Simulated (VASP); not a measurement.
CuReO2: single point with r2SCAN

The system is CuReO2.

```xyz
4
Lattice="1.4677 0.8474 5.3284 -1.4677 0.8474 5.3284 0.0000 -1.6948 5.3284" Properties=species:S:1:pos:R:3 pbc="T T T"
Cu    0.0000    0.0000    7.9926
Re    0.0000    0.0000    0.0000
O     0.0000    0.0000    4.2633
O     0.0000    0.0000   11.7220
```

The cell comes from a database or a generator and needn't be the stable form of this composition.

```json
{
  "Program": "VASP 6.6.1",
  "Task": "single point",
  "Functional": "r2SCAN",
  "Potentials or basis": "VASP PAW PBE potentials, release 64 (Cu, Re, O)",
  "Cutoff": "520 eV",
  "k mesh": "7 × 7 × 7",
  "Occupations": "gaussian, width 0.05 eV",
  "Spin": "no spin polarisation"
}
```

```yaml
Pressure: 34.7 GPa
Largest_force: 4.548 eV/Å
Band_gap_on_the_k_mesh: none (metal or under the smearing width)
```

Forces in eV/Å, atoms in the order of the input:
```
Cu   0.000  0.000  0.000
Re   0.000  0.000  0.000
O    0.000  0.000 -4.548
O    0.000  0.000  4.548
```

Stress tensor (GPa, compression positive):
```
23.29  0.00  0.00
 0.00 23.29  0.00
 0.00  0.00 57.51
```

Levels at points of the mesh, in eV from the Fermi level:
```tsv
k point	band 13	band 14	band 15	band 16	band 17	band 18
(0.00, 0.00, 0.00)	-2.15	-1.56	-1.56	-1.07	0.02	4.16
```

It took 6 min on 1 thread of Intel(R) Xeon(R) Platinum 8488C (Sapphire Rapids) (shared host), peak memory 0.3 GiB.

Caveat: the pressure on the cell as given is tens of GPa; the PAW data sets were made with another functional, which shifts forces and pressure a little; the run has no spin polarisation; semilocal functionals often make such compounds metallic where correlation or magnetic order opens a gap, which also shifts bond lengths. With open d or f shells a metallic result of r2SCAN can be an artefact of self-interaction; +U or a hybrid may open a gap.
